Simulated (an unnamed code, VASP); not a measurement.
# Cross-check of Y2CO2 between VASP and the unnamed code, part 2 of 3

One calculation is typed for both programs; each brings its own data sets. How far apart do they land? The cell is taken from a series of runs on this material, whose earlier steps may have relaxed, scaled, displaced or heated it; both programs get it as it stands.

VASP 6.6.1 and the unnamed code.

So far: The starting structure; the unnamed code: zone-centre phonons, PBEsol.

## (3) VASP: zone-centre phonons, PBEsol

Level of this step: PBEsol; plane waves and PAW (C, Y_sv, O) (VASP).

The same cell, functional, mesh and smearing now go to VASP, with its own data sets.

Lines of VASP's logs that name or quote its potential files are left out.

INCAR

```
SYSTEM = Y2CO2
PREC = Accurate
ENCUT = 600
EDIFF = 1E-08
NELM = 120
ISMEAR = 1
SIGMA = 0.2
LREAL = .FALSE.
ALGO = Normal
GGA = PS
NBANDS = 25
LASPH = .TRUE.
LORBIT = 11
LWAVE = .FALSE.
LCHARG = .FALSE.
ISIF = 2
IBRION = 8
GGA_COMPAT = .FALSE.
NELMDL = -8
KPAR = 2
```

POSCAR

```
Y2CO2
1.0
    3.4919716954      0.0000000000      0.0000000000
   -1.7459858477      3.0241361975      0.0000000000
    0.0000000000      0.0000000000     33.7057879802
C Y O
1 2 2
Direct
    0.0000000000      0.0000000000      0.2966849494
    0.3333333333      0.6666666667      0.3485361879
    0.6666666667      0.3333333333      0.2448337109
    0.6666666667      0.3333333333      0.3706391467
    0.3333333333      0.6666666667      0.2227307521
```

KPOINTS

```
Automatic mesh
0
Gamma
12 12 1
0 0 0
```

The projector-augmented-wave data sets are C, Y_sv and O (PBE family, release 64).

Run with:

```bash
mpirun -np 2 vasp_std
```

What it wrote:

```text
[banner, memory and clock lines left out]
running    2 mpi-ranks, on    1 nodes
 distrk:  each k-point on    1 cores,    2 groups
 distr:  one band on    1 cores,    1 groups

 POSCAR found type information on POSCAR C Y O
 POSCAR found :  3 types and       5 ions
|                                                                             |
|               ----> ADVICE to this user running VASP <----                  |
|                                                                             |
|     You enforced a specific xc type in the INCAR file but a different       |
|     [... a line on the potential file left out ...]
|     I HOPE YOU KNOW WHAT YOU ARE DOING!                                     |
|                                                                             |

 LDA part: xc-table for (Slater+PW92), standard interpolation
 POSCAR, INCAR and KPOINTS ok, starting setup
 FFT: planning ... GRIDC
 FFT: planning ... GRID_SOFT
 FFT: planning ... GRID
 WAVECAR not read
 entering main loop
       N       E                     dE             d eps       ncg     rms          rms(c)
DAV:   1     0.320875470019E+03    0.32088E+03   -0.18131E+04  1126   0.133E+03
DAV:   2     0.324695122712E+01   -0.31763E+03   -0.30994E+03  1310   0.303E+02
DAV:   3    -0.461903990861E+02   -0.49437E+02   -0.49018E+02  1352   0.105E+02
DAV:   4    -0.489737658142E+02   -0.27834E+01   -0.27670E+01  1569   0.250E+01
DAV:   5    -0.490531056070E+02   -0.79340E-01   -0.79322E-01  1379   0.410E+00
DAV:   6    -0.490565057083E+02   -0.34001E-02   -0.33999E-02  1572   0.812E-01
DAV:   7    -0.490565636177E+02   -0.57909E-04   -0.57908E-04  1396   0.111E-01
DAV:   8    -0.490565651098E+02   -0.14921E-05   -0.14921E-05  1547   0.172E-02    0.538E+01
DAV:   9    -0.428131234476E+02    0.62434E+01   -0.37926E+01  1014   0.365E+01    0.464E+01
DAV:  10    -0.428383135221E+02   -0.25190E-01   -0.11738E+01  1171   0.210E+01    0.213E+01
DAV:  11    -0.424272983346E+02    0.41102E+00   -0.43777E+00  1416   0.116E+01    0.303E+00
DAV:  12    -0.423631452020E+02    0.64153E-01   -0.61336E-01  1229   0.444E+00    0.973E-01
DAV:  13    -0.423588111490E+02    0.43341E-02   -0.40062E-02  1355   0.123E+00    0.465E-01
DAV:  14    -0.423567643418E+02    0.20468E-02   -0.36157E-03  1385   0.301E-01    0.200E-01
[...]
DAV:  25    -0.423574637605E+02   -0.53369E-05   -0.16205E-07  1207   0.120E-03    0.281E-04
DAV:  26    -0.423574679866E+02   -0.42261E-05   -0.10047E-07  1029   0.853E-04    0.212E-04
DAV:  27    -0.423574693331E+02   -0.13465E-05   -0.12444E-08  1010   0.397E-04    0.998E-05
DAV:  28    -0.423574703063E+02   -0.97323E-06   -0.17998E-09   873   0.227E-04    0.671E-05
DAV:  29    -0.423574706128E+02   -0.30650E-06    0.28411E-10   805   0.116E-04    0.405E-05
DAV:  30    -0.423574707439E+02   -0.13103E-06    0.69645E-10   810   0.880E-05    0.283E-05
DAV:  31    -0.423574707774E+02   -0.33583E-07    0.10412E-09   893   0.513E-05    0.238E-05
DAV:  32    -0.423574707820E+02   -0.45497E-08    0.11741E-09   899   0.264E-05
   1 F= -.42357471E+02 E0= -.42355652E+02  d E =-.545784E-02
 Linear response reoptimize wavefunctions to high precision
DAV:   1    -0.423574707867E+02   -0.47539E-08    0.12173E-09   730   0.191E-05
DAV:   2    -0.423574707868E+02   -0.18190E-10    0.12463E-09   766   0.816E-06
DAV:   3    -0.423574707868E+02   -0.21828E-10    0.12324E-09   649   0.455E-06
 Linear response DOF=           6
 Linear response progress:
  Degree of freedom:   1/  6
       N       E                     dE             d eps       ncg     rms          rms(c)
RMM:   1    -0.109525644423E+00   -0.10953E+00   -0.29945E-02  4488   0.990E-01
RMM:   2    -0.104816861521E+00    0.47088E-02   -0.68699E-03  4155   0.234E-01    0.250E-01
RMM:   3    -0.105313943457E+00   -0.49708E-03   -0.88767E-04  4142   0.929E-02    0.144E-01
RMM:   4    -0.105935203591E+00   -0.62126E-03   -0.37861E-04  4058   0.711E-02    0.212E-02
[...]
RMM:  23    -0.132823082162E+00   -0.13953E-08    0.11895E-07  2044   0.105E-05    0.576E-07
RMM:  24    -0.132823087219E+00   -0.50571E-08    0.64473E-08  1759   0.875E-06    0.398E-07
 first order change of Fermi-energy   0.13360E-01
 force on displaced ion       1 direction 3 :  -0.000  -0.000  -7.407
 Linear response progress:
  Degree of freedom:   3/  6
       N       E                     dE             d eps       ncg     rms          rms(c)
RMM:   1    -0.273782249583E+00   -0.27378E+00    0.29455E+00  4605   0.982E+00
RMM:   2    -0.254780608451E+00    0.19002E-01   -0.11613E-01  6546   0.165E+00    0.778E-01
RMM:   3    -0.256429489963E+00   -0.16489E-02   -0.13731E-02  7765   0.498E-01    0.506E-01
RMM:   4    -0.256974528941E+00   -0.54504E-03   -0.25755E-03  8953   0.210E-01    0.338E-02
RMM:   5    -0.257009517509E+00   -0.34989E-04   -0.51070E-04  9331   0.803E-02    0.217E-02
RMM:   6    -0.256960782987E+00    0.48735E-04   -0.13253E-04  9523   0.365E-02    0.112E-02
RMM:   7    -0.256883956979E+00    0.76826E-04   -0.89136E-05  9546   0.177E-02    0.585E-03
RMM:   8    -0.256850212476E+00    0.33745E-04   -0.45683E-05  9739   0.920E-03    0.179E-03
RMM:   9    -0.256843678733E+00    0.65337E-05   -0.37951E-05  9861   0.501E-03    0.821E-04
RMM:  10    -0.256842872415E+00    0.80632E-06   -0.27448E-05  9852   0.297E-03    0.824E-04
[...]
Degree of freedom:   4/  6
       N       E                     dE             d eps       ncg     rms          rms(c)
RMM:   1    -0.400880983824E+00   -0.40088E+00    0.23627E+00  1241   0.890E+00
RMM:   2    -0.392004771230E+00    0.88762E-02   -0.12242E-01  1660   0.158E+00    0.383E-01
RMM:   3    -0.394038598123E+00   -0.20338E-02   -0.16803E-02  1826   0.555E-01    0.278E-01
RMM:   4    -0.394475952893E+00   -0.43735E-03   -0.36073E-03  2210   0.229E-01    0.164E-01
RMM:   5    -0.394687462355E+00   -0.21151E-03   -0.76471E-04  2142   0.129E-01    0.410E-02
RMM:   6    -0.394581008030E+00    0.10645E-03   -0.48632E-04  2237   0.585E-02    0.179E-02
RMM:   7    -0.394531973140E+00    0.49035E-04   -0.16176E-05  2393   0.260E-02    0.978E-03
RMM:   8    -0.394506445457E+00    0.25528E-04   -0.92043E-05  2330   0.145E-02    0.306E-03
RMM:   9    -0.394499745893E+00    0.66996E-05   -0.93468E-05  2416   0.782E-03    0.121E-03
RMM:  10    -0.394499912834E+00   -0.16694E-06   -0.48064E-06  2404   0.476E-03    0.105E-03
RMM:  11    -0.394511392221E+00   -0.11479E-04   -0.45494E-05  2323   0.402E-03    0.709E-04
RMM:  12    -0.394520855276E+00   -0.94631E-05   -0.28988E-05  2398   0.294E-03    0.736E-04
RMM:  13    -0.394521661313E+00   -0.80604E-06   -0.34903E-05  2344   0.185E-03    0.291E-04
RMM:  14    -0.394523757639E+00   -0.20963E-05   -0.19479E-05  2405   0.124E-03    0.142E-04
[...]
RMM:  21    -0.394525146619E+00   -0.17817E-06    0.13269E-06  2228   0.131E-04    0.760E-06
RMM:  22    -0.394525189897E+00   -0.43278E-07    0.20491E-06  2180   0.106E-04    0.638E-06
RMM:  23    -0.394525221323E+00   -0.31426E-07    0.19263E-06  2213   0.858E-05    0.354E-06
RMM:  24    -0.394525231038E+00   -0.97147E-08    0.24418E-06  2147   0.770E-05    0.343E-06
RMM:  25    -0.394525226382E+00    0.46557E-08    0.24625E-06  2223   0.653E-05    0.212E-06
RMM:  26    -0.394525209121E+00    0.17261E-07    0.32780E-06  2285   0.581E-05    0.198E-06
RMM:  27    -0.394525216511E+00   -0.73901E-08    0.32092E-06  2285   0.531E-05    0.194E-06
RMM:  28    -0.394525215919E+00    0.59238E-09    0.33405E-06  2170   0.499E-05    0.229E-06
 first order change of Fermi-energy   0.32571E+01
 force on displaced ion       2 direction 3 :   0.000  -0.000 -10.854
 Linear response progress:
  Degree of freedom:   5/  6
       N       E                     dE             d eps       ncg     rms          rms(c)
RMM:   1    -0.382693713904E+00   -0.38269E+00    0.10253E-01  8495   0.326E+00
RMM:   2    -0.359551948230E+00    0.23142E-01   -0.24241E-02  7082   0.702E-01    0.910E-01
RMM:   3    -0.361281019667E+00   -0.17291E-02   -0.49067E-03  7758   0.260E-01    0.529E-01
RMM:   4    -0.363287347450E+00   -0.20063E-02   -0.12229E-03  7305   0.179E-01    0.254E-02
RMM:   5    -0.363182747249E+00    0.10460E-03   -0.42333E-04  8646   0.639E-02    0.202E-02
RMM:   6    -0.363172377525E+00    0.10370E-04   -0.59482E-05  8903   0.228E-02    0.200E-02
RMM:   7    -0.363164687619E+00    0.76899E-05   -0.53319E-05  9351   0.858E-03    0.176E-02
RMM:   8    -0.363124579481E+00    0.40108E-04   -0.24960E-05  7235   0.128E-02    0.148E-02
RMM:   9    -0.363110154489E+00    0.14425E-04   -0.29642E-05  8381   0.467E-03    0.619E-03
RMM:  10    -0.363116091310E+00   -0.59368E-05   -0.13052E-05  8421   0.264E-03    0.137E-03
RMM:  11    -0.363121165385E+00   -0.50741E-05   -0.26570E-06  8791   0.136E-03    0.922E-04
RMM:  12    -0.363122368319E+00   -0.12029E-05    0.47441E-07  9289   0.601E-04    0.879E-04
RMM:  13    -0.363124175344E+00   -0.18070E-05   -0.15482E-06  8566   0.376E-04    0.556E-04
RMM:  14    -0.363124005322E+00    0.17002E-06   -0.24600E-07  8717   0.248E-04    0.101E-04
RMM:  15    -0.363124151920E+00   -0.14660E-06   -0.74198E-07  9584   0.119E-04    0.355E-05
RMM:  16    -0.363124269860E+00   -0.11794E-06   -0.24946E-07  9379   0.625E-05    0.196E-05
RMM:  17    -0.363124330074E+00   -0.60214E-07   -0.17290E-07  9278   0.423E-05    0.528E-06
RMM:  18    -0.363124334690E+00   -0.46157E-08   -0.14445E-09  9632   0.320E-05    0.540E-06
 first order change of Fermi-energy  -0.45127E-04
 force on displaced ion       4 direction 1 :  -9.823   0.003   0.001
 Linear response progress:
  Degree of freedom:   6/  6
       N       E                     dE             d eps       ncg     rms          rms(c)
RMM:   1    -0.406690917332E+00   -0.40669E+00    0.10956E-01  2051   0.305E+00
RMM:   2    -0.385985447990E+00    0.20705E-01   -0.23345E-02  1650   0.696E-01    0.532E-01
RMM:   3    -0.387106634941E+00   -0.11212E-02   -0.39078E-03  1913   0.230E-01    0.374E-01
RMM:   4    -0.388382050064E+00   -0.12754E-02   -0.14000E-03  1831   0.166E-01    0.619E-02
RMM:   5    -0.388124669027E+00    0.25738E-03   -0.44156E-04  1966   0.783E-02    0.285E-02
RMM:   6    -0.387994324130E+00    0.13034E-03   -0.66963E-05  2070   0.319E-02    0.184E-02
RMM:   7    -0.387870345886E+00    0.12398E-03   -0.23254E-05  2064   0.164E-02    0.697E-03
RMM:   8    -0.387846382541E+00    0.23963E-04   -0.14653E-05  2076   0.885E-03    0.356E-03
RMM:   9    -0.387827400703E+00    0.18982E-04    0.88314E-06  2181   0.446E-03    0.224E-03
RMM:  10    -0.387804824772E+00    0.22576E-04    0.12605E-05  2074   0.353E-03    0.159E-03
RMM:  11    -0.387799296921E+00    0.55279E-05    0.13025E-05  2164   0.300E-03    0.861E-04
RMM:  12    -0.387791173668E+00    0.81233E-05    0.55516E-06  2177   0.176E-03    0.429E-04
RMM:  13    -0.387784943621E+00    0.62300E-05    0.49546E-06  2217   0.144E-03    0.345E-04
RMM:  14    -0.387784403171E+00    0.54045E-06    0.31944E-06  2268   0.439E-04    0.225E-04
[...]
RMM:  22    -0.387784258223E+00   -0.69267E-08    0.61709E-07  1963   0.441E-05    0.361E-06
RMM:  23    -0.387784250025E+00    0.81987E-08    0.56646E-07  1961   0.370E-05    0.122E-06
RMM:  24    -0.387784251329E+00   -0.13046E-08    0.52753E-07  1944   0.302E-05    0.736E-07
RMM:  25    -0.387784252346E+00   -0.10167E-08    0.54022E-07  1993   0.257E-05    0.782E-07
RMM:  26    -0.387784252744E+00   -0.39808E-09    0.49798E-07  2071   0.224E-05    0.467E-07
RMM:  27    -0.387784253361E+00   -0.61678E-09    0.54529E-07  1936   0.213E-05    0.252E-07
RMM:  28    -0.387784253271E+00    0.89767E-10    0.54941E-07  1810   0.204E-05    0.157E-07
RMM:  29    -0.387784253274E+00   -0.26989E-11    0.54615E-07  1779   0.202E-05    0.513E-08
 first order change of Fermi-energy  -0.28954E+01
 force on displaced ion       4 direction 3 :  -0.000   0.000  -9.021
 Linear response finished
```

(Part 2 of 3 ends here.)

[Lines on the potential files, build, host, timing and source positions are cut from VASP's logs without a mark.]

[Logs are printed without paths, hosts, clocks, repeated set-up lines and the standing remarks that a program may print on its own settings, such as how far it seeks lower states.]

[Hosts, paths, dates, database ids (printed as entryN), source tags and the programs' standing remarks are cut or masked in the printed files.]

[VASP runs that did not converge can be left out without a line of their own.]
